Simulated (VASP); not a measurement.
# SnGeTe3 (P3m1) in VASP: density of states with PBE

Aim: the density of states of SnGeTe3 with PBE.

Everything below comes from runs of VASP 6.6.1. Logs are shortened: lines on timing, memory, paths and dates and some standing lists are left out, and cuts for length are marked.

## Step 1: Starting point

The structure is trigonal, space group P3m1 (No. 156). Conventional cell: a = 4.168 Å, b = 4.168 Å, c = 10.307 Å, α = 90.00°, β = 90.00°, γ = 120.00°. Sn (site symmetry 3m) is surrounded by 6 Te at 2.97 to 3.06 Å. Around Ge (site symmetry 3m) lie 6 Te at 2.83 to 3.16 Å. Around Te (site symmetry 3m) lie 3 Sn at 2.97 Å. Te (site symmetry 3m) is surrounded by 3 Sn at 3.06 Å and 3 Ge at 3.16 Å. Te (site symmetry 3m) has 3 Ge at 2.83 Å as nearest neighbours.

The cell was built by a generator and needn't be a form met in nature.

## Step 2: Density of states, PBE

The input, POSCAR:

```
SnGeTe3
1.0
    4.1684710000      0.0000000000      0.0000000000
   -2.0842350000      3.6100020000      0.0000000000
    0.0000000000      0.0000000000     10.3074800000
Sn Ge Te
1 1 3
Direct
    0.0000000000      0.0000000000      0.3670630000
    0.3333330000      0.6666670000      0.9843200000
    0.3333330000      0.6666670000      0.5366020000
    0.6666670000      0.3333330000      0.1829530000
    0.0000000000      0.0000000000      0.8390820000
```

The input, INCAR.step1:

```
SYSTEM = SnGeTe3
PREC = Accurate ; ENCUT = 520
EDIFF = 1E-7 ; ISMEAR = 0
SIGMA = 0.1 ; LREAL = .FALSE.
LASPH = .TRUE. ; NELM = 80
ALGO = Normal ; ISIF = 2
LWAVE = .FALSE. ; LCHARG = .TRUE.
GGA = PE ; KPAR = 2
```

The input, KPOINTS.step1:

```
Automatic mesh
0
G
  8 8 4
  0 0 0
```

The input, INCAR.step2:

```
SYSTEM = SnGeTe3
PREC = Accurate ; ENCUT = 520
EDIFF = 1E-7 ; ISMEAR = -5
SIGMA = 0.1 ; LREAL = .FALSE.
LASPH = .TRUE. ; NELM = 80
ALGO = Normal ; ISIF = 2
LWAVE = .FALSE. ; LCHARG = .FALSE.
GGA = PE ; LORBIT = 10
KPAR = 2 ; NEDOS = 2001
ICHARG = 11
```

The input, KPOINTS.step2:

```
Automatic mesh
0
G
  12 12 6
  0 0 0
```

Potentials or basis: VASP PAW PBE potentials, release 64 (Sn_d, Ge_d, Te).

Command:

```console
cat potpaw_PBE.64/Sn_d/POTCAR potpaw_PBE.64/Ge_d/POTCAR potpaw_PBE.64/Te/POTCAR > POTCAR
cp INCAR.step1 INCAR
cp KPOINTS.step1 KPOINTS
mpirun -np 2 vasp_std > vasp.out
cp INCAR.step2 INCAR
cp KPOINTS.step2 KPOINTS
mpirun -np 2 vasp_std > vasp.out
```

OUTCAR:

```text
SYSTEM = SnGeTe3
   PREC = Accurate
   ENCUT = 520
   EDIFF = 1E-7
   ISMEAR = -5
   LREAL = .FALSE.
   LASPH = .TRUE.
   NELM = 80
   ISIF = 2
   GGA = PE
   LORBIT = 10
   ICHARG = 11

 ion  position               nearest neighbor table
   1  0.000  0.000  0.367-   3 2.97   3 2.97   3 2.97   4 3.06   4 3.06   4 3.06
   2  0.333  0.667  0.984-   5 2.83   5 2.83   5 2.83   4 3.16   4 3.16   4 3.16
   3  0.333  0.667  0.537-   1 2.97   1 2.97   1 2.97
   4  0.667  0.333  0.183-   1 3.06   1 3.06   1 3.06   2 3.16   2 3.16   2 3.16
   5  0.000  0.000  0.839-   2 2.83   2 2.83   2 2.83

  LATTYP: Found a hexagonal cell.
 ALAT       =     4.1684710000
 C/A-ratio  =     2.4727244114

  Lattice vectors:

 A1 = (   4.1684710000,   0.0000000000,   0.0000000000)
 A2 = (  -2.0842350000,   3.6100020000,   0.0000000000)
 A3 = (   0.0000000000,   0.0000000000,  10.3074800000)

Analysis of symmetry for initial positions (statically):
=====================================================================
 Subroutine PRICEL returns:
 Original cell was already a primitive cell.

 Routine SETGRP: Setting up the symmetry group for a
 hexagonal supercell.

 Subroutine GETGRP returns: Found  6 space group operations
 (whereof  6 operations were pure point group operations)
 out of a pool of 24 trial point group operations.

The static configuration has the point symmetry C_3v.

Analysis of symmetry for dynamics (positions and initial velocities):
=====================================================================
 Subroutine PRICEL returns:
 Original cell was already a primitive cell.

 Routine SETGRP: Setting up the symmetry group for a
 hexagonal supercell.

 Subroutine GETGRP returns: Found  6 space group operations
 (whereof  6 operations were pure point group operations)
 out of a pool of 24 trial point group operations.

The dynamic configuration has the point symmetry C_3v.

 Subroutine INISYM returns: Found  6 space group operations
 (whereof  6 operations are pure point group operations),
 and found     1 'primitive' translations

----------------------------------------------------------------------------------------

                                     Primitive cell

  volume of cell :     155.1089

  direct lattice vectors                    reciprocal lattice vectors
     4.168471000  0.000000000  0.000000000     0.239896115  0.138504045  0.000000000
    -2.084235000  3.610002000  0.000000000     0.000000000  0.277008157  0.000000000
[... 106 lines left out ...]
   EMIN   =  10.00;   EMAX   =-10.00  energy-range for DOS
   EFERMI =   0.00;   METHOD = LEGACY
   ISMEAR =    -5;   SIGMA  =   0.10  broadening in eV -4-tet -1-fermi 0-gaus
   EFERMI_NEDOS =   21; number of points for ismear=-14 and -15
   IALGO  =     38    algorithm
   IMIX   =      4    mixing-type and parameters
     AMIX     =   0.40;   BMIX     =  1.00
     AMIX_MAG =   1.60;   BMIX_MAG =  1.00
  volume/ion in A,a.u.               =      31.02       209.35
  Fermi-wavevector in a.u.,A,eV,Ry     =   1.091730  2.063070 16.216432  1.191874
  Thomas-Fermi vector in A             =   2.227981
   LORBIT       =     10    0 simple, 1 ext, 2 COOP (PROOUT), +10 PAW based schemes
   GGA     = PE    functional components
   LHFCALC =     F    Hartree Fock is set to
   AEXX    =    0.0000 exact exchange contribution
   IVDW    =     0    specifies the selected vdW correction
   LEPSILON=     F    determine dielectric tensor
   LRPA    =     F    only Hartree local field effects (RPA)
 non-spin polarized calculation
 Fermi weights with tetrahedron method with Bloechl corrections
  energy-cutoff  :      520.00
  volume of cell :      155.11
 maximum number of plane-waves:      4233
 NGX is ok and might be reduce to    32

 number of electron      46.0000007 magnetization

 Free energy of the ion-electron system (eV)
  ---------------------------------------------------
  ext. energy  EPLUGINS =         0.00000000
  ---------------------------------------------------
  free energy    TOTEN  =       -18.35176535 eV

  energy without entropy =      -18.35176535  energy(sigma->0) =      -18.35176535

 E-fermi :   5.6027     XC(G=0):  -9.3297

 val. band max:        5.6802233637   @ k =   0.3333   0.3333   0.5000
 cond. band min:       5.5491974780   @ k =   0.0000   0.4167   0.1667
 fundamental gap:     -0.1310258856
 Fermi energy:         5.6026904327

 k-point     1 :       0.0000    0.0000    0.0000
  band No.  band energies     occupation
      1     -19.0389      2.00000
      2     -19.0389      2.00000
      3     -19.0336      2.00000
      4     -19.0284      2.00000
      5     -19.0284      2.00000
      6     -15.9588      2.00000
[... 709 lines left out ...]
     26       8.0071      0.00000
     27       8.1977      0.00000

 [... further k-points ...]

------------------------ aborting loop because EDIFF is reached ----------------------------------------

  FORCE on cell =-STRESS in cart. coord.  units (eV):
  Direction    XX          YY          ZZ          XY          YZ          ZX
  --------------------------------------------------------------------------------------
  -------------------------------------------------------------------------------------
  Total        0.1552760      0.1552760     -0.4097860      0.0000000     -0.0000000     -0.0000000
  in kB        1.6039030      1.6039032     -4.2328310      0.0000002     -0.0000000     -0.0000000
  external PRESSURE =      -0.3416750 kB  Pullay stress =       0.0000000 kB

 VOLUME and BASIS-vectors are now :
 -----------------------------------------------------------------------------
  energy-cutoff  :      520.00
  volume of cell :      155.11
      direct lattice vectors                 reciprocal lattice vectors
     4.168471000  0.000000000  0.000000000     0.239896115  0.138504045  0.000000000
    -2.084235000  3.610002000  0.000000000     0.000000000  0.277008157  0.000000000
     0.000000000  0.000000000 10.307480000     0.000000000  0.000000000  0.097016924

 POSITION                                       TOTAL-FORCE (eV/Angst)
 -----------------------------------------------------------------------------------
      0.00000      0.00000      3.78349        -0.000000      0.000000     -0.048536
     -0.00000      2.40667     10.14586         0.000000      0.000000      0.014326
     -0.00000      2.40667      5.53101         0.000000     -0.000000     -0.020215
      2.08424      1.20333      1.88578         0.000000     -0.000000      0.091246
      0.00000      0.00000      8.64882        -0.000000      0.000000     -0.036821
 -----------------------------------------------------------------------------------
    total drift:                                0.001375     -0.000794     -0.012229

  FREE ENERGIE OF THE ION-ELECTRON SYSTEM (eV)
  ---------------------------------------------------
  free  energy   TOTEN  =       -18.3517653467 eV

  energy  without entropy=      -18.3517653467  energy(sigma->0) =      -18.35176535

 total charge

# of ion       s       p       d       tot
------------------------------------------
    1        1.187   0.913  10.020  12.121
    2        1.280   0.833  10.014  12.127
    3        1.402   1.912   0.026   3.339
    4        1.391   1.933   0.032   3.357
    5        1.400   1.907   0.028   3.335
--------------------------------------------------
tot          6.661   7.499  20.120  34.280
```

OUTCAR.step1:

```text
SYSTEM = SnGeTe3
   PREC = Accurate
   ENCUT = 520
   EDIFF = 1E-7
   ISMEAR = 0
   LREAL = .FALSE.
   LASPH = .TRUE.
   NELM = 80
[... 954 lines left out ...]
     -0.00000      2.40667      5.53101         0.000000     -0.000000     -0.002440
      2.08424      1.20333      1.88578        -0.000000     -0.000000     -0.004373
      0.00000      0.00000      8.64882        -0.000000      0.000000      0.004737
 -----------------------------------------------------------------------------------
    total drift:                                0.001374     -0.000793     -0.000882

  FREE ENERGIE OF THE ION-ELECTRON SYSTEM (eV)
  ---------------------------------------------------
  free  energy   TOTEN  =       -18.3620236012 eV

  energy  without entropy=      -18.3488483884  energy(sigma->0) =      -18.35543599
```

OSZICAR.step1:

```text
N       E                     dE             d eps       ncg     rms          rms(c)
DAV:   1     0.385572744190E+03    0.38557E+03   -0.21380E+04  2200   0.243E+03
DAV:   2     0.425893242688E+02   -0.34298E+03   -0.33570E+03  1978   0.622E+02
DAV:   3    -0.151517034617E+02   -0.57741E+02   -0.56253E+02  2331   0.178E+02
DAV:   4    -0.183182444631E+02   -0.31665E+01   -0.31457E+01  2238   0.445E+01
DAV:   5    -0.184153134361E+02   -0.97069E-01   -0.96845E-01  2610   0.834E+00    0.824E+00
DAV:   6    -0.183631636320E+02    0.52150E-01   -0.16884E-01  2382   0.346E+00    0.526E+00
DAV:   7    -0.183641833623E+02   -0.10197E-02   -0.11511E-01  2355   0.222E+00    0.599E-01
DAV:   8    -0.183617035103E+02    0.24799E-02   -0.17144E-02  2305   0.108E+00    0.332E-01
DAV:   9    -0.183618365508E+02   -0.13304E-03   -0.16680E-03  2431   0.212E-01    0.193E-01
DAV:  10    -0.183619827064E+02   -0.14616E-03   -0.17903E-04  2338   0.769E-02    0.699E-02
DAV:  11    -0.183620173839E+02   -0.34677E-04   -0.11149E-04  2335   0.618E-02    0.131E-02
DAV:  12    -0.183620219816E+02   -0.45978E-05   -0.14548E-05  2083   0.166E-02    0.159E-02
DAV:  13    -0.183620235692E+02   -0.15876E-05   -0.16608E-06  1857   0.686E-03    0.906E-03
DAV:  14    -0.183620236782E+02   -0.10899E-06   -0.90066E-07  1817   0.568E-03    0.348E-03
DAV:  15    -0.183620236012E+02    0.76996E-07   -0.22938E-07  1650   0.216E-03
   1 F= -.18362024E+02 E0= -.18355436E+02  d E =-.131752E-01
```

Wall time 3 min (2 MPI ranks of Intel Xeon Platinum 8488C (Sapphire Rapids), shared host); peak memory 0.56 GiB.

Results:

```yaml
Valence_electrons_inside_the_program's_atomic_spheres: Sn 12.12; Ge 12.13; Te 3.34, 3.36, 3.33
```

States per cell in windows of 1 eV (zero at the Fermi level; states under -8 eV left out):
```csv
from (eV),total,Te5_p,Te3_p,Te4_p,Ge2_p,Sn1_p,Sn1_s
-8.0,2.26,0.05,0.04,0.06,0.01,0.00,0.45
-7.0,0.94,0.01,0.04,0.03,0.00,0.00,0.36
-6.0,0.30,0.01,0.01,0.00,0.00,0.00,0.08
-5.0,1.47,0.09,0.10,0.19,0.08,0.12,0.00
-4.0,3.27,0.32,0.30,0.31,0.19,0.22,0.02
-3.0,4.31,0.52,0.45,0.39,0.27,0.29,0.03
-2.0,3.73,0.48,0.50,0.41,0.17,0.18,0.03
-1.0,3.21,0.38,0.46,0.52,0.07,0.05,0.06
0.0,2.01,0.21,0.29,0.23,0.04,0.03,0.23
1.0,0.44,0.02,0.02,0.01,0.08,0.04,0.00
2.0,4.32,0.33,0.21,0.05,0.70,0.48,0.03
3.0,1.24,0.13,0.10,0.02,0.18,0.13,0.01
4.0,0.00,0.00,0.00,0.00,0.00,0.00,0.00
```

Caveat: this functional lacks dispersion, which binds the layers, so the pressure and a relaxed spacing across them are unreliable; tetrahedron occupations give inexact forces and stress in metals.
